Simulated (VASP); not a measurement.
A convergence study with VASP on KMgF3 (cubic perovskite): one setting is varied, all else stays as given below, so the limit is that of these other settings. The cell's lengths are 1 % over those of the tabulated start and one atom is moved, so it is off equilibrium.

```xyz
5
Lattice="4.0299 0.0000 0.0000 0.0000 4.0299 0.0000 0.0000 0.0000 4.0299" Properties=species:S:1:pos:R:3 pbc="T T T"
K      0.0000     0.0000     0.0000
Mg     2.0149     2.0149     2.0149
F      2.0149     0.0000     2.0149
F      0.0000     2.0149     2.0149
F      2.0756     2.0149     0.0000
```

Computed with PBE GGA, VASP's PBE PAW potentials (set 64) (plane waves; VASP). The tightest run used: 1000 eV cut-off, 6×6×6 Γ-centred mesh, Gaussian smearing of 0.050 eV, potentials K_sv Mg F.

Gaps are read on the run's mesh, which can miss a band edge.

Q: The settings run are ENCUT = 250; ENCUT = 300; ENCUT = 350; ENCUT = 400; ENCUT = 450; ENCUT = 500; ENCUT = 550; ENCUT = 600; ENCUT = 650; ENCUT = 700; ENCUT = 750; ENCUT = 800; ENCUT = 850; ENCUT = 1000. From which on does the energy per atom stay within 0.001 eV/atom of the tightest run?

A: From ENCUT = 700 on: it is off by 0.0006 there and by no more than 0.001 in any finer run, while ENCUT = 650 is off by 0.0013.
```tsv
setting	E (eV/atom)	pressure (GPa)	largest force (eV/Å)	gap on the mesh (eV)	plane waves	difference judged (eV/atom)
ENCUT = 250	-5.0732	-127.03	0.165	7.458	624	0.1813
ENCUT = 300	-4.9911	-57.80	0.133	7.121	804	0.0992
ENCUT = 350	-4.9183	-23.00	0.187	7.135	992	0.0264
ENCUT = 400	-4.9029	-7.14	0.177	7.085	1213	0.0110
ENCUT = 450	-4.8914	-1.14	0.171	7.059	1452	0.0005
ENCUT = 500	-4.8882	0.65	0.173	7.053	1675	0.0037
ENCUT = 550	-4.8884	0.87	0.173	7.053	1936	0.0035
ENCUT = 600	-4.8897	0.72	0.173	7.055	2272	0.0022
ENCUT = 650	-4.8906	0.62	0.173	7.056	2517	0.0013
ENCUT = 700	-4.8913	0.66	0.173	7.057	2800	0.0006
ENCUT = 750	-4.8916	0.78	0.173	7.058	3112	0.0003
ENCUT = 800	-4.8919	0.90	0.173	7.058	3407	0.0000
ENCUT = 850	-4.8919	0.99	0.173	7.059	3743	0.0000
ENCUT = 1000	-4.8919	1.05	0.173	7.059	4726	0.0000
```

Left out are rungs that failed or repeat a setting and relaxations that didn't move; long series are thinned to 24 rows.

The compound is KMgF3 in the cubic perovskite structure. The cell was not relaxed at this level, it is distorted from the ideal structure.
